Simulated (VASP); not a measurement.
All values below come from LDA (Ceperley-Alder, Perdew-Zunger) with spin-orbit coupling, VASP's LDA PAW potentials (set 64) (plane waves; VASP).

Input for VASP

### POSCAR
```
Te2Rh
5.2195090
  0.7447001517   0.0000000000   0.0000000000
 -0.3723500759   0.6449291997   0.0000000000
  0.0000000000   0.0000000000   0.9999999882
Te Rh
2 1
Cart
 -0.0000003724   0.4299530148   0.2586779108
  0.3723504482   0.2149761849   0.7413220775
  0.0000000000   0.0000000000   0.0000000000
```

### INCAR
```
LREAL  =  F
GGA_COMPAT  =  F
NELM  =  100   # most electronic steps
ENCUT  =  400   # plane-wave cut-off (eV)
ALGO  =  Normal   # blocked Davidson
SYSTEM  =  Te2Rh
LCHARG  =  F
LMAXMIX  =  4
SIGMA  =  0.05   # width (eV)
EDIFF  =  1E-6
LASPH  =  T
LWAVE  =  F
MAGMOM  =  0 0 0 0 0 0 0 0 0
PREC  =  Accurate
LSORBIT  =  T
ISMEAR  =  0   # Gaussian
```

### KPOINTS_OPT
```
k-points along high-symmetry lines
5
Line-mode
Reciprocal
  0.000000   0.000000   0.000000 ! GAMMA
  0.500000   0.000000   0.000000 ! M

  0.500000   0.000000   0.000000 ! M
  0.333333   0.333333   0.000000 ! K

  0.333333   0.333333   0.000000 ! K
  0.000000   0.000000   0.000000 ! GAMMA

  0.000000   0.000000   0.000000 ! GAMMA
  0.000000   0.000000   0.500000 ! A

  0.000000   0.000000   0.500000 ! A
  0.500000   0.000000   0.500000 ! L

  0.500000   0.000000   0.500000 ! L
  0.333333   0.333333   0.500000 ! H

  0.333333   0.333333   0.500000 ! H
  0.000000   0.000000   0.500000 ! A

  0.500000   0.000000   0.500000 ! L
  0.500000   0.000000   0.000000 ! M

  0.333333   0.333333   0.500000 ! H
  0.333333   0.333333   0.000000 ! K
```

KPOINTS:
```
Automatic mesh
0
Gamma
8 8 6
0 0 0
```

POTCAR, in this order: Te Rh_pv (LDA.64 set). Program: vasp_ncl.

Predict the energy per atom (σ→0), band gap (over mesh and band path).

The energy per atom (σ→0) comes out as -577.4 kJ/mol of atoms and the band gap (over mesh and band path) comes out as none (metal, semimetal or under 0.01 eV).

### OSZICAR
```
...
DAV:   8    -0.179559006409E+02    0.20749E-01   -0.12664E-01  3530   0.407E+00    0.112E+00
DAV:   9    -0.179546419194E+02    0.12587E-02   -0.55820E-03  3686   0.807E-01    0.622E-01
DAV:  10    -0.179540906813E+02    0.55124E-03   -0.12101E-03  3596   0.270E-01    0.365E-01
DAV:  11    -0.179540278241E+02    0.62857E-04   -0.51732E-04  3682   0.182E-01    0.114E-01
DAV:  12    -0.179540034953E+02    0.24329E-04   -0.87279E-05  3498   0.918E-02    0.338E-02
DAV:  13    -0.179540037184E+02   -0.22305E-06   -0.57783E-06  3820   0.169E-02
   1 F= -.17954004E+02 E0= -.17953078E+02  d E =-.185229E-02  mag=     0.0000     0.0000    -0.0000
       N       E                     dE             ncg
```

The structure comes from a computed database's Te2Rh entry (P-3m1); how it stands against other phases isn't given here. It was relaxed first, which changed the volume by -8 %.
